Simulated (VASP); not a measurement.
Data:

```
SnTe
1.0
    0.00000     3.20223     3.20223
    3.20223     0.00000     3.20223
    3.20223     3.20223     0.00000
Sn Te
1 1
Direct
  0.00000   0.00000   0.00000
  0.50000   0.50000   0.50000
```

Method: PBE GGA, VASP's PBE PAW potentials (set 64) (plane waves; VASP 6.6.1). Run with 480 eV cut-off, 8×8×8 Γ-centred mesh, Gaussian smearing of 0.050 eV, potentials Sn_d Te.

Unless said otherwise, spin-orbit coupling is left out, though it shifts the bands of the heavy elements here.

Each row applies one change to this cell, which was relaxed at other settings and keeps the small stress of the first row; at a fixed cut-off the stress holds a Pulay part, so it need not integrate to ΔE exactly. Stress is in GPa, positive when the cell is compressed; gaps are those on the k-mesh, and 0.00 means metallic. The mesh can miss band crossings near L, which arise without spin-orbit coupling once the band edges there are inverted, so a gap shown for a compressed cell need not be a true one.

```csv
change,ΔE (meV/atom),σxx,σyy,σzz,"largest shear component, with its sign (GPa)",largest force (eV/Å),gap (eV)
none,0.0,0.12,0.12,0.12,0.00,0.000,0.04
biaxial strain of +1.0 % in the yz plane,1.7,0.06,-0.99,-0.99,0.00,0.000,0.09
atom 2 (Te) moved by -0.200 Å along x,0.4,1.28,0.20,0.20,0.00,0.094,0.52
shear strain γ_yz = +0.5 %,0.0,0.12,0.12,0.12,-0.06,0.000,0.02
biaxial strain of -3.0 % in the xy plane,___,___,___,___,___,___,___
atom 2 (Te) moved by -0.100 Å along z,-1.0,0.13,0.13,0.38,0.00,0.015,0.25
atom 2 (Te) moved by 0.100 Å along y,-1.0,0.13,0.38,0.13,0.00,0.015,0.25
isotropic strain of +1.0 %,___,___,___,___,___,___,___
shear strain γ_xz = -1.0 %,0.1,0.12,0.11,0.12,0.12,0.000,0.00
```

Question: Complete the blanks.

Answer: 
- biaxial strain of -3.0 % in the xy plane, ΔE (meV/atom): 25.5
- biaxial strain of -3.0 % in the xy plane, σxx: 4.38
- biaxial strain of -3.0 % in the xy plane, σyy: 4.38
- biaxial strain of -3.0 % in the xy plane, σzz: 0.40
- biaxial strain of -3.0 % in the xy plane, largest shear component, with its sign (GPa): 0.00
- biaxial strain of -3.0 % in the xy plane, largest force (eV/Å): 0.000
- biaxial strain of -3.0 % in the xy plane, gap (eV): 0.20
- isotropic strain of +1.0 %, ΔE (meV/atom): 2.7
- isotropic strain of +1.0 %, σxx: -1.02
- isotropic strain of +1.0 %, σyy: -1.02
- isotropic strain of +1.0 %, σzz: -1.02
- isotropic strain of +1.0 %, largest shear component, with its sign (GPa): 0.00
- isotropic strain of +1.0 %, largest force (eV/Å): 0.000
- isotropic strain of +1.0 %, gap (eV): 0.12

Failed runs are left out, and for metals the shear rows, which the mesh's noise covers.

The compound is SnTe in the rock salt structure, which distorts at low temperature.
